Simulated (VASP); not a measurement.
Wanted: the native input for a VASP 6.6.1 run.

| Property | Result |
| --- | --- |
| Task | single point |
| Functional | PBE |
| Potentials or basis | VASP PAW PBE potentials, release 64 (Ta_pv, N, Mo_sv) |
| Cutoff | 520 eV |
| k mesh | 8 × 8 × 1 |
| Occupations | methfessel-paxton, width 0.1 eV |
| Spin | no spin polarisation |
| Dipole correction | yes |
| Further INCAR settings | ALGO = Fast; EDIFF = 1e-07; NBANDS = 72 |

The structure of TaMoN (an interface model) lies in POSCAR:

```
TaMoN
1.0
    3.1228099925      0.0000000000      0.0000000000
    0.0000000000      3.1228099925      0.0000000000
    0.0000000000      0.0000000000     26.1625721684
Ta N Mo
4 4 4
Direct
    0.0000000000      0.0000000000      0.2293352489
    0.5000000000      0.5000000000      0.3102419279
    1.0000000000      1.0000000000      0.4066634312
    0.5000000000      0.5000000000      0.4825587742
    0.5000000000      0.5000000000      0.2293352489
    0.0000000000      1.0000000000      0.3170243587
    0.5000000000      0.5000000000      0.3967053222
    0.0000000000      1.0000000000      0.4968737198
    0.5000000000      0.0000000000      0.5726620463
    0.0000000000      0.5000000000      0.6309983696
    0.5000000000      0.0000000000      0.6940784188
    0.0000000000      0.5000000000      0.7471678491
```

The cell was built by a generator and needn't be a form met in nature.

The input as run:

INCAR

```
SYSTEM = TaMoN
  PREC = Accurate
  ENCUT = 520
  EDIFF = 1E-7
  ISMEAR = 1
  SIGMA = 0.1
  LREAL = .FALSE.
  LASPH = .TRUE.
  NELM = 100
  ALGO = Fast
  ISIF = 2
  LWAVE = .FALSE.
  LCHARG = .FALSE.
  LDIPOL = .TRUE.
  IDIPOL = 3
  DIPOL = 0.5 0.5 0.459
  GGA = PE
  NBANDS = 72
```

KPOINTS

```
regular mesh
0
G
  8 8 1
  0 0 0
```

Potentials or basis: VASP PAW PBE potentials, release 64 (Ta_pv, N, Mo_sv).

Launch:

```bash
$ cat potpaw_PBE.64/Ta_pv/POTCAR potpaw_PBE.64/N/POTCAR potpaw_PBE.64/Mo_sv/POTCAR > POTCAR
$ mpirun -np 1 vasp_std > vasp.out
```

It gave:

- Largest force: 2.161 eV/Å
- Band gap on the k mesh: none (metal or under the smearing width)

It took 16 min on 1 thread of AMD EPYC 9R14 (Zen 4) (shared host), peak memory 0.53 GiB.
